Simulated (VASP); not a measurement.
OSZICAR of a VASP run on Mg₂Ge (antifluorite):

File OSZICAR:
```
       N       E                     dE             d eps       ncg     rms          rms(c)
DAV:   1     0.586597688883E+02    0.58660E+02   -0.84773E+03   545   0.212E+03
DAV:   2    -0.159444761101E+02   -0.74604E+02   -0.72822E+02   550   0.388E+02
DAV:   3    -0.248243365504E+02   -0.88799E+01   -0.88512E+01   630   0.966E+01
DAV:   4    -0.250734624403E+02   -0.24913E+00   -0.24906E+00   625   0.177E+01
DAV:   5    -0.250792399824E+02   -0.57775E-02   -0.57775E-02   657   0.280E+00    0.353E+00
DAV:   6    -0.232836605815E+02    0.17956E+01   -0.89950E-01   605   0.749E+00    0.188E+00
DAV:   7    -0.231809689397E+02    0.10269E+00   -0.53828E-01   625   0.535E+00    0.530E-01
DAV:   8    -0.235524271849E+02   -0.37146E+00   -0.28369E-01   575   0.619E+00    0.399E-01
DAV:   9    -0.232201654750E+02    0.33226E+00   -0.94606E-02   530   0.334E+00    0.176E-01
DAV:  10    -0.232145559668E+02    0.56095E-02   -0.63567E-03   545   0.716E-01    0.119E-01
DAV:  11    -0.232151536566E+02   -0.59769E-03   -0.20866E-03   630   0.765E-01    0.292E-02
DAV:  12    -0.232193006965E+02   -0.41470E-02   -0.38952E-03   530   0.629E-01    0.216E-02
DAV:  13    -0.232191344988E+02    0.16620E-03   -0.52540E-04   570   0.203E-01    0.187E-02
DAV:  14    -0.232191084438E+02    0.26055E-04   -0.21567E-04   530   0.165E-01    0.132E-02
DAV:  15    -0.232188632937E+02    0.24515E-03   -0.75333E-05   540   0.955E-02    0.549E-03
DAV:  16    -0.232191032919E+02   -0.24000E-03   -0.99608E-05   530   0.794E-02    0.108E-02
DAV:  17    -0.232190772526E+02    0.26039E-04   -0.88724E-06   595   0.268E-02    0.931E-03
DAV:  18    -0.232190772035E+02    0.49118E-07   -0.10269E-07   546   0.257E-03
   1 F= -.23219077E+02 E0= -.23219077E+02  d E =0.000000E+00
       N       E                     dE             ncg
       N       E                     dE             ncg
       N       E                     dE             ncg
```

Which electronic solver shows in the log?

It is blocked Davidson (ALGO = Normal, or the opening steps of other solvers). The INCAR had ALGO = Normal.

Can the final energy be trusted as converged?

The run converged. It stopped with EDIFF = 1E-7, NELM = 100 (r2SCAN meta-GGA, plane waves, VASP's PBE PAW potentials (set 64)).

The compound is Mg2Ge in the antifluorite structure. It was relaxed first.
